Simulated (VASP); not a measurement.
OSZICAR of a VASP run on Si2Ni (space group Fm-3m):

OSZICAR:
```
...
DAV:   8    -0.198938598224E+02   -0.19809E-06   -0.43893E-07  6594   0.995E-03    0.384E-03
DAV:   9    -0.198938598890E+02   -0.66507E-07   -0.50238E-08  3800   0.365E-03
   8 F= -.19893860E+02 E0= -.19894028E+02  d E =0.503803E-03
       N       E                     dE             d eps       ncg     rms          rms(c)
DAV:   1    -0.199411900119E+02   -0.47330E-01   -0.74596E-01  6736   0.763E+00    0.124E+00
DAV:   2    -0.199058041826E+02    0.35386E-01   -0.41371E-02  7520   0.296E+00    0.663E-01
DAV:   3    -0.198950663333E+02    0.10738E-01   -0.28612E-02  7673   0.273E+00    0.322E-01
DAV:   4    -0.198941266345E+02    0.93970E-03   -0.71956E-03  6977   0.197E+00    0.117E-01
DAV:   5    -0.198938802414E+02    0.24639E-03   -0.66183E-04  7435   0.387E-01    0.435E-02
DAV:   6    -0.198938595305E+02    0.20711E-04   -0.90549E-05  6744   0.864E-02    0.928E-03
DAV:   7    -0.198938598555E+02   -0.32504E-06   -0.37154E-06  7070   0.256E-02    0.559E-03
DAV:   8    -0.198938599862E+02   -0.13070E-06   -0.30391E-07  6177   0.955E-03    0.487E-04
DAV:   9    -0.198938599810E+02    0.52319E-08   -0.21210E-08  3630   0.278E-03
   9 F= -.19893860E+02 E0= -.19894028E+02  d E =0.503764E-03
       N       E                     dE             d eps       ncg     rms          rms(c)
DAV:   1    -0.199463746839E+02   -0.52515E-01   -0.65112E-01  6663   0.708E+00    0.798E-01
DAV:   2    -0.199212562904E+02    0.25118E-01   -0.21559E-02  7511   0.198E+00    0.457E-01
DAV:   3    -0.199009687830E+02    0.20288E-01   -0.14797E-02  7495   0.219E+00    0.262E-01
DAV:   4    -0.198985470612E+02    0.24217E-02   -0.46058E-03  6855   0.159E+00    0.818E-02
DAV:   5    -0.198959303617E+02    0.26167E-02   -0.57781E-04  7484   0.321E-01    0.292E-02
DAV:   6    -0.198943505816E+02    0.15798E-02   -0.14836E-04  7558   0.125E-01    0.921E-03
DAV:   7    -0.198940483915E+02    0.30219E-03   -0.19478E-05  6943   0.454E-02    0.380E-03
DAV:   8    -0.198938764629E+02    0.17193E-03   -0.21326E-06  7700   0.162E-02    0.913E-04
DAV:   9    -0.198938655502E+02    0.10913E-04   -0.31548E-07  5973   0.529E-03    0.356E-04
DAV:  10    -0.198938606198E+02    0.49304E-05   -0.13642E-08  3715   0.120E-03    0.106E-04
DAV:  11    -0.198938601463E+02    0.47354E-06   -0.29969E-09  3290   0.682E-04    0.592E-05
DAV:  12    -0.198938599955E+02    0.15082E-06   -0.67292E-10  3150   0.271E-04    0.244E-05
DAV:  13    -0.198938599179E+02    0.77589E-07   -0.18214E-10  3045   0.175E-04
  10 F= -.19893860E+02 E0= -.19894028E+02  d E =0.503811E-03
       N       E                     dE             d eps       ncg     rms          rms(c)
DAV:   1    -0.199412431330E+02   -0.47383E-01   -0.73952E-01  6761   0.767E+00    0.124E+00
DAV:   2    -0.199058185290E+02    0.35425E-01   -0.40801E-02  7527   0.299E+00    0.664E-01
DAV:   3    -0.198951788123E+02    0.10640E-01   -0.29057E-02  7782   0.279E+00    0.336E-01
DAV:   4    -0.198941254019E+02    0.10534E-02   -0.75019E-03  6902   0.204E+00    0.116E-01
DAV:   5    -0.198938810372E+02    0.24436E-03   -0.66472E-04  7488   0.380E-01    0.434E-02
DAV:   6    -0.198938595503E+02    0.21487E-04   -0.90907E-05  6808   0.874E-02    0.943E-03
DAV:   7    -0.198938598662E+02   -0.31584E-06   -0.38684E-06  7027   0.260E-02    0.564E-03
DAV:   8    -0.198938599966E+02   -0.13045E-06   -0.31548E-07  6426   0.957E-03    0.499E-04
DAV:   9    -0.198938599919E+02    0.47219E-08   -0.20796E-08  3830   0.258E-03
  11 F= -.19893860E+02 E0= -.19894028E+02  d E =0.503770E-03
       N       E                     dE             d eps       ncg     rms          rms(c)
DAV:   1    -0.199148256260E+02   -0.20966E-01   -0.60740E-01  6794   0.690E+00    0.798E-01
DAV:   2    -0.199005413122E+02    0.14284E-01   -0.19124E-02  7575   0.201E+00    0.457E-01
DAV:   3    -0.198943968824E+02    0.61444E-02   -0.12749E-02  7526   0.199E+00    0.226E-01
DAV:   4    -0.198939032892E+02    0.49359E-03   -0.39131E-03  6988   0.143E+00    0.829E-02
DAV:   5    -0.198937839370E+02    0.11935E-03   -0.60520E-04  7848   0.346E-01    0.290E-02
DAV:   6    -0.198938430049E+02   -0.59068E-04   -0.14950E-04  7456   0.114E-01    0.853E-03
DAV:   7    -0.198938533191E+02   -0.10314E-04   -0.17954E-05  6937   0.393E-02    0.354E-03
DAV:   8    -0.198938608402E+02   -0.75211E-05   -0.24096E-06  7120   0.147E-02    0.864E-04
DAV:   9    -0.198938604000E+02    0.44018E-06   -0.41436E-07  6015   0.638E-03    0.290E-04
DAV:  10    -0.198938600170E+02    0.38305E-06   -0.17565E-08  3730   0.138E-03    0.118E-04
DAV:  11    -0.198938599456E+02    0.71426E-07   -0.37266E-09  3320   0.700E-04
  12 F= -.19893860E+02 E0= -.19894028E+02  d E =0.503814E-03
       N       E                     dE             d eps       ncg     rms          rms(c)
DAV:   1    -0.199412697099E+02   -0.47410E-01   -0.76740E-01  6727   0.776E+00    0.124E+00
DAV:   2    -0.199058091057E+02    0.35461E-01   -0.40658E-02  7529   0.297E+00    0.663E-01
DAV:   3    -0.198951043423E+02    0.10705E-01   -0.28698E-02  7665   0.274E+00    0.327E-01
DAV:   4    -0.198941280096E+02    0.97633E-03   -0.73098E-03  6895   0.200E+00    0.117E-01
DAV:   5    -0.198938804037E+02    0.24761E-03   -0.67348E-04  7583   0.393E-01    0.431E-02
DAV:   6    -0.198938595463E+02    0.20857E-04   -0.89708E-05  6932   0.859E-02    0.925E-03
DAV:   7    -0.198938598654E+02   -0.31915E-06   -0.37061E-06  7071   0.254E-02    0.559E-03
DAV:   8    -0.198938599959E+02   -0.13046E-06   -0.30914E-07  6497   0.964E-03    0.481E-04
DAV:   9    -0.198938599896E+02    0.62687E-08   -0.20760E-08  3800   0.275E-03
  13 F= -.19893860E+02 E0= -.19894028E+02  d E =0.503768E-03
       N       E                     dE             d eps       ncg     rms          rms(c)
DAV:   1    -0.199194259917E+02   -0.25566E-01   -0.34301E-01  3893   0.548E+00    0.508E-01
DAV:   2    -0.199090132337E+02    0.10413E-01   -0.10826E-02  4453   0.135E+00    0.315E-01
DAV:   3    -0.198979716513E+02    0.11042E-01   -0.89898E-03  4773   0.174E+00    0.200E-01
DAV:   4    -0.198965931158E+02    0.13785E-02   -0.27568E-03  4368   0.119E+00    0.230E-02
DAV:   5    -0.198963804790E+02    0.21264E-03   -0.18136E-04  4108   0.126E-01    0.136E-02
DAV:   6    -0.198961743120E+02    0.20617E-03   -0.25048E-05  4938   0.514E-02    0.558E-03
DAV:   7    -0.198960851795E+02    0.89133E-04   -0.62007E-06  4353   0.279E-02    0.211E-03
DAV:   8    -0.198960591392E+02    0.26040E-04   -0.82034E-07  4142   0.851E-03    0.834E-04
DAV:   9    -0.198960551237E+02    0.40155E-05   -0.69168E-08  2385   0.309E-03    0.298E-04
DAV:  10    -0.198960542258E+02    0.89790E-06   -0.13009E-08  2105   0.189E-03    0.119E-04
DAV:  11    -0.198960540055E+02    0.22031E-06   -0.37557E-09  2010   0.880E-04    0.723E-05
DAV:  12    -0.198960538577E+02    0.14773E-06   -0.12853E-09  1865   0.650E-04    0.366E-05
DAV:  13    -0.198960538149E+02    0.42839E-07   -0.48029E-10  1860   0.310E-04
  14 F= -.19896054E+02 E0= -.19896215E+02  d E =0.484312E-03
       N       E                     dE             d eps       ncg     rms          rms(c)
DAV:   1    -0.198956813614E+02    0.37250E-03   -0.12889E-01  3370   0.251E+00    0.152E-01
DAV:   2    -0.198961261427E+02   -0.44478E-03   -0.65488E-03  4244   0.835E-01    0.800E-02
DAV:   3    -0.198960511305E+02    0.75012E-04   -0.25429E-04  3882   0.147E-01    0.176E-02
DAV:   4    -0.198960553199E+02   -0.41894E-05   -0.42133E-05  4193   0.915E-02    0.153E-02
DAV:   5    -0.198960543453E+02    0.97457E-06   -0.66034E-06  4159   0.678E-02    0.107E-02
DAV:   6    -0.198960538067E+02    0.53859E-06   -0.15486E-06  4756   0.218E-02    0.139E-03
DAV:   7    -0.198960538056E+02    0.11623E-08   -0.22874E-07  3436   0.342E-03
  15 F= -.19896054E+02 E0= -.19896215E+02  d E =0.484297E-03
       N       E                     dE             d eps       ncg     rms          rms(c)
DAV:   1    -0.198955346649E+02    0.51914E-03   -0.10232E+00  1950   0.779E+00    0.154E-01
DAV:   2    -0.198960529837E+02   -0.51832E-03   -0.88083E-03  2555   0.124E+00    0.117E-01
DAV:   3    -0.198959382472E+02    0.11474E-03   -0.76206E-04  2453   0.695E-01    0.936E-02
DAV:   4    -0.198957963216E+02    0.14193E-03   -0.29424E-04  2918   0.273E-01    0.237E-02
DAV:   5    -0.198957900472E+02    0.62744E-05   -0.34575E-05  2867   0.119E-01    0.414E-03
DAV:   6    -0.198957921282E+02   -0.20810E-05   -0.24242E-06  2506   0.183E-02    0.311E-03
DAV:   7    -0.198957938155E+02   -0.16873E-05   -0.51985E-07  2553   0.144E-02    0.764E-04
DAV:   8    -0.198957943102E+02   -0.49467E-06   -0.71482E-08  1410   0.437E-03    0.174E-04
DAV:   9    -0.198957944769E+02   -0.16676E-06   -0.20769E-08  1335   0.142E-03    0.113E-04
DAV:  10    -0.198957945199E+02   -0.42983E-07   -0.53111E-09  1170   0.116E-03
  16 F= -.19895795E+02 E0= -.19895940E+02  d E =0.435869E-03
       N       E                     dE             d eps       ncg     rms          rms(c)
DAV:   1    -0.198964781895E+02   -0.68371E-03   -0.30182E+00  1950   0.132E+01    0.307E-01
DAV:   2    -0.198970686707E+02   -0.59048E-03   -0.21861E-02  2495   0.211E+00    0.245E-01
DAV:   3    -0.198964813250E+02    0.58735E-03   -0.31137E-03  2494   0.143E+00    0.174E-01
DAV:   4    -0.198958257164E+02    0.65561E-03   -0.86739E-04  2693   0.396E-01    0.534E-02
DAV:   5    -0.198957936749E+02    0.32041E-04   -0.17068E-04  2663   0.303E-01    0.918E-03
DAV:   6    -0.198957946618E+02   -0.98687E-06   -0.15795E-05  2457   0.601E-02    0.596E-03
DAV:   7    -0.198957945357E+02    0.12616E-06   -0.86508E-07  2564   0.225E-02    0.228E-03
DAV:   8    -0.198957945299E+02    0.57194E-08   -0.86519E-08  1420   0.538E-03
  17 F= -.19895795E+02 E0= -.19895940E+02  d E =0.435987E-03
```

Question: Which electronic solver shows in the log?

Answer: It is blocked Davidson (ALGO = Normal, or the opening steps of other solvers). The INCAR had ALGO = Normal.

Question: How was spin treated?

Answer: Without spin polarisation: there is no mag entry.

Question: Can the final energy be trusted as converged?

Answer: Yes, electronically, but it isn't the energy of the relaxed crystal. This is a finite-difference run for elastic constants (IBRION = 6), whose later steps each strain the cell or displace an atom, so the last energy belongs to a distorted structure. The settings were EDIFF = 1E-7, NELM = 100 (LDA (Ceperley-Alder, Perdew-Zunger), plane waves, VASP's LDA PAW potentials (set 64)).

The structure comes from a computed database's Si2Ni entry (Fm-3m); how it stands against other phases isn't given here. It was relaxed first. The run is not spin-polarised, so no magnetic state was tried.
